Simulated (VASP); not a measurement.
These are PBE GGA, VASP's PBE PAW potentials (set 64) (plane waves; VASP 6.6.1) values and carry that method's errors.

VASP input:

File POSCAR:
```
CdI2
1.0
  2.1624000000  -3.7453870000   0.0000000000
  2.1624000000   3.7453870000   0.0000000000
  0.0000000000   0.0000000000   6.9972000000
Cd I
1 2
Cart
  0.0000000000   0.0000000000   0.0000000000
  2.1624000000   1.2484648303   1.7423028000
  2.1624000000  -1.2484648303   5.2548972000
```

File KPOINTS:
```
Automatic mesh
0
gamma
5 5 3
```

### INCAR
```
SYSTEM  =  CdI2
LASPH  =  T   # aspherical one-centre terms
PREC  =  Accurate
ISIF  =  2   # forces and stress, cell fixed
LWAVE  =  F
SIGMA  =  0.02   # width (eV)
ALGO  =  Normal
LMAXMIX  =  4   # l cut-off of mixed one-centre charges
ENCUT  =  400
ISMEAR  =  1
EDIFF  =  1E-6   # SCF stop (eV)
GGA  =  PE
NELM  =  100   # most electronic steps
LREAL  =  F   # projection in real space or not
LCHARG  =  F
```

POTCAR, in this order: Cd I (PBE.64 set). Program: vasp_std.

Output of the run:

### OUTCAR
```
 ion  position               nearest neighbor table
   1  0.000  0.000  0.000-   2 3.04   3 3.04   3 3.04   2 3.04   3 3.04   2 3.04
   2  0.333  0.667  0.249-   1 3.04   1 3.04   1 3.04
   3  0.667  0.333  0.751-   1 3.04   1 3.04   1 3.04
  LATTYP: Found a hexagonal cell.
 ALAT       =     4.3248002890
 C/A-ratio  =     1.6179244202
 Subroutine PRICEL returns:
 Original cell was already a primitive cell.
 Subroutine GETGRP returns: Found 12 space group operations
The static configuration has the point symmetry D_3d.
The dynamic configuration has the point symmetry D_3d.
 Subroutine INISYM returns: Found 12 space group operations
 Subroutine IBZKPT returns following result:
 Found     12 irreducible k-points:

 Following reciprocal coordinates:
            Coordinates               Weight
  0.000000  0.000000  0.000000      1.000000
  0.200000 -0.000000  0.000000      6.000000
  0.400000  0.000000  0.000000      6.000000
  0.200000  0.200000  0.000000      6.000000
  0.400000  0.200000  0.000000      6.000000
  0.000000  0.000000  0.333333      2.000000
  0.200000 -0.000000  0.333333      6.000000
...
```

File OSZICAR:
```
       N       E                     dE             d eps       ncg     rms          rms(c)
DAV:   1     0.140681521919E+03    0.14068E+03   -0.10058E+04   408   0.105E+03
DAV:   2     0.146883691243E+01   -0.13921E+03   -0.13716E+03   525   0.253E+02
DAV:   3    -0.576463195278E+01   -0.72335E+01   -0.72249E+01   449   0.604E+01
DAV:   4    -0.588037293721E+01   -0.11574E+00   -0.11571E+00   667   0.716E+00
DAV:   5    -0.588073679648E+01   -0.36386E-03   -0.36386E-03   493   0.383E-01    0.589E+00
DAV:   6    -0.554451028577E+01    0.33623E+00   -0.75133E-01   435   0.861E+00    0.502E+00
DAV:   7    -0.551703424643E+01    0.27476E-01   -0.22376E-01   469   0.302E+00    0.218E+00
DAV:   8    -0.551693527662E+01    0.98970E-04   -0.26603E-02   461   0.192E+00    0.390E-01
DAV:   9    -0.551685321502E+01    0.82062E-04   -0.30330E-03   489   0.613E-01    0.111E-01
DAV:  10    -0.551687160463E+01   -0.18390E-04   -0.34149E-04   463   0.197E-01    0.379E-02
DAV:  11    -0.551688724450E+01   -0.15640E-04   -0.36314E-05   499   0.519E-02    0.170E-02
DAV:  12    -0.551688727183E+01   -0.27326E-07   -0.18745E-06   464   0.114E-02
   1 F= -.55168873E+01 E0= -.55169417E+01  d E =0.163348E-03
```

File OUTCAR:
```
------------------------ aborting loop because EDIFF is reached ----------------------------------------
  FORCE on cell =-STRESS in cart. coord.  units (eV):
  Direction    XX          YY          ZZ          XY          YZ          ZX
  --------------------------------------------------------------------------------------
  Total       -0.0819899     -0.0819899     -0.0643283      0.0000000     -0.0000000      0.0000000
  in kB       -1.1590006     -1.1590008     -0.9093388      0.0000000     -0.0000000      0.0000000
  external PRESSURE =      -1.0757801 kB  Pullay stress =       0.0000000 kB
  volume of cell :      113.34
      direct lattice vectors                 reciprocal lattice vectors
     2.162400000 -3.745387000  0.000000000     0.231224565 -0.133497553  0.000000000
     2.162400000  3.745387000  0.000000000     0.231224565  0.133497553  0.000000000
     0.000000000  0.000000000  6.997200000     0.000000000  0.000000000  0.142914309
  FREE ENERGIE OF THE ION-ELECTRON SYSTEM (eV)
  ---------------------------------------------------
  free  energy   TOTEN  =        -5.5168872718 eV

  energy  without entropy=       -5.5170506199  energy(sigma->0) =       -5.51694172
```
(Selected blocks of OUTCAR.)

The compound is CdI2 in the 1T layered structure. The cell was not relaxed at this level. The run is one of a series of settings (ISMEAR = 1, SIGMA = 0.02 against the base run), some of them coarse on purpose.
